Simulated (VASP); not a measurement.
Input:

```
CELL_PARAMETERS angstrom
      0.00000     2.84294     2.84294
      2.84294     0.00000     2.84294
      2.84294     2.84294     0.00000
ATOMIC_POSITIONS crystal
  Sn 0.00000 0.00000 0.00000
  Sn 0.25000 0.25000 0.25000
```

Method: LDA (Ceperley-Alder, Perdew-Zunger), VASP's LDA PAW potentials (set 64) (plane waves; VASP 6.6.1). Run with 500 eV cut-off, 11×11×11 Γ-centred mesh, first-order Methfessel-Paxton smearing of 0.10 eV, potentials Sn_d.

Unless said otherwise, spin-orbit coupling is left out, though it shifts the bands of the heavy elements here.

Question: Estimate the energy per atom (σ→0), pressure, band gap (on the k-mesh) with the smallest direct gap where there is one.

Answer: 
```
Item                                                        Result
------------------------  ----------------------------------------
band gap (on the k-mesh)  none (metal, semimetal or under 0.01 eV)
energy per atom (σ→0)                       -328.9 kJ/mol of atoms
pressure                                                450.3 kbar
```

The crystal is Sn in the diamond structure, grey tin, which is stable below 13 °C at ambient pressure only. At the pressure here the structure is hypothetical, since real tin takes denser ones. It was relaxed first under an external pressure of 45 GPa.
